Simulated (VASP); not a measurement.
Here is the system:

```xyz
1
Lattice="-1.3425 1.3425 1.3425 1.3425 -1.3425 1.3425 1.3425 1.3425 -1.3425" Properties=species:S:1:pos:R:3 pbc="T T T"
Fe     0.0000     0.0000     0.0000
```
Starting moments (μB, in the order of the record's atoms Fe): 2.0.

These are LDA (Ceperley-Alder, Perdew-Zunger), VASP's LDA PAW potentials (set 64) (plane waves; VASP) values and carry that method's errors. Settings: 500 eV cut-off, 19×19×19 Γ-centred mesh, first-order Methfessel-Paxton smearing of 0.10 eV, potentials Fe.

Energy and stress use the plane-wave basis of the starting cell.

**Question.** The ions, cell shape and volume at an external pressure of 30.0 GPa are relaxed. Which structure does the run end with?

**Answer.** 
```xyz
1
Lattice="-1.3305 1.3305 1.3305 1.3305 -1.3305 1.3305 1.3305 1.3305 -1.3305" Properties=species:S:1:pos:R:3 pbc="T T T"
Fe     0.0000     0.0000     0.0000
```
Space group Im-3m (229), at a tolerance of 0.03 Å. The cell ends with 1.75 μB, on the sites 1.71 μB.

**Question.** How do energy and volume change from the first to the last step?

**Answer.** The energy (σ→0) changes by +39.5 meV/atom and the volume by -2.7 %, in 3 ionic steps.

```tsv
step	E(σ→0) (eV)	max force (eV/Å)	pressure (GPa)	volume (Å³)
1	-9.1840	0.000	19.74	9.68
2	-8.9867	0.000	58.10	8.84
3	-9.1445	0.000	29.76	9.42
```

The compound is Fe in the bcc structure. This run relaxes it under an external pressure of 30 GPa. Symmetry was kept, so distortions that lower it aren't found.
